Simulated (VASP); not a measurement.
VASP runs on Ca2As (space group I4/mmm) share one base input (LDA (Ceperley-Alder, Perdew-Zunger), plane waves, VASP's LDA PAW potentials (set 64)) and change the settings named in each case.

**KPOINTS**
```
Automatic mesh
0
Gamma
5 5 5
0 0 0
```

**INCAR**
```
# general
SYSTEM   =  Ca2As
PREC     =  Accurate
ENCUT    =  300
LREAL    =  .FALSE.
LASPH    =  .TRUE.

# electronic loop
EDIFF    =  1E-6
NELM     =  100   # most electronic steps
ALGO     =  Normal   # blocked Davidson
LMAXMIX  =  4

# smearing
ISMEAR   =  0   # Gaussian
SIGMA    =  0.136   # width (eV)

# ions
ISIF     =  2   # forces and stress, cell fixed

# output
LWAVE    =  .FALSE.
LCHARG   =  .FALSE.
```

POSCAR:
```
Ca2As
7.9037650
 -0.2886162481   0.2886162481   1.0000000000
  0.2886162481  -0.2886162481   1.0000000000
  0.2886162481   0.2886162481  -1.0000000000
Ca As
4 2
Cartesian
  0.2886162481   0.0000000000   0.0000000000
  0.0000000000   0.2886162481   0.0000000000
  0.0000000000  -0.0000000000   0.6415800000
 -0.0000000000   0.0000000000   1.3584200000
  0.0000000000  -0.0000000000   0.2685200000
  0.0000000000  -0.0000000000   1.7314800000
```

POTCAR, in this order: Ca_sv As (LDA.64 set). Program: vasp_std.

| change | E(σ→0) (eV/atom) | pressure (GPa) | largest force (eV/Å) | −TS (eV) |
|---|---|---|---|---|
| base run | -4.2765 | -3.32 | 0.073 | -0.0211 |
| GGA = PS, POTCAR Ca_sv As (PBE.64 set) | ? | ? | ? | ? |
| GGA_COMPAT = .FALSE., LNONCOLLINEAR = .TRUE., LSORBIT = .TRUE., MAGMOM = 0.0 0.0 0.0 0.0 0.0 0.0 0.0 0.0 0.0 0.0 0.0 0.0 0.0 0.0 0.0 0.0 0.0 0.0, program vasp_ncl | -4.2827 | -3.31 | 0.073 | -0.0211 |
| KPOINTS 6×6×6 Γ-centred mesh | -4.2775 | -3.27 | 0.074 | -0.0179 |

Problem. What belongs in the gaps?

Solution. 
- GGA = PS, POTCAR Ca_sv As (PBE.64 set), E(σ→0) (eV/atom): -4.0863
- GGA = PS, POTCAR Ca_sv As (PBE.64 set), pressure (GPa): -1.44
- GGA = PS, POTCAR Ca_sv As (PBE.64 set), largest force (eV/Å): 0.048
- GGA = PS, POTCAR Ca_sv As (PBE.64 set), −TS (eV): -0.0196

Energies of different potentials or functionals have different zeros.

The structure comes from a computed database's Ca2As entry (I4/mmm); how it stands against other phases isn't given here. The cell was not relaxed at this level, forces remain on its atoms.
